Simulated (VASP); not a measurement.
Data:

```
CELL_PARAMETERS angstrom
      4.45240     2.46989     2.46989
      2.46989     4.45240     2.46989
      2.46989     2.46989     4.45240
ATOMIC_POSITIONS crystal
  Fe 0.00000 0.00000 0.00000
  Fe 0.50000 0.50000 0.50000
  O  0.25000 0.25000 0.25000
  O  0.75000 0.75000 0.75000
```
Starting moments (μB, in the order of the record's atoms Fe Fe O O): 4.0 -4.0 0.0 0.0.

Method: PBEsol GGA, VASP's PBE PAW potentials (set 64) (plane waves; VASP). Numerical set-up: 520 eV cut-off, 11×11×11 Γ-centred mesh, first-order Methfessel-Paxton smearing of 0.10 eV, potentials Fe O.

Problem. What does the run give for the cell moment, energy per atom (σ→0), band gap (on the k-mesh) with the smallest direct gap where there is one?

Solution. 
```
Property                                                     Value
------------------------  ----------------------------------------
band gap (on the k-mesh)  none (metal, semimetal or under 0.01 eV)
cell moment                                                0.00 μB
energy per atom (σ→0)                               -7.971 eV/atom
```

Problem. Give the moment on each site (PAW-sphere projection).

Solution. 
| site | moment (μB) |
|---|---|
| Fe1 | 3.33 |
| Fe2 | -3.33 |
| O3 | 0.00 |
| O4 | 0.00 |

Total energies compare only between runs with the same potentials, cut-off and functional.

The compound is FeO in the rock salt, AFM-II order structure. It was relaxed first, which changed the volume by -9 %. The start is the result of an earlier pass.
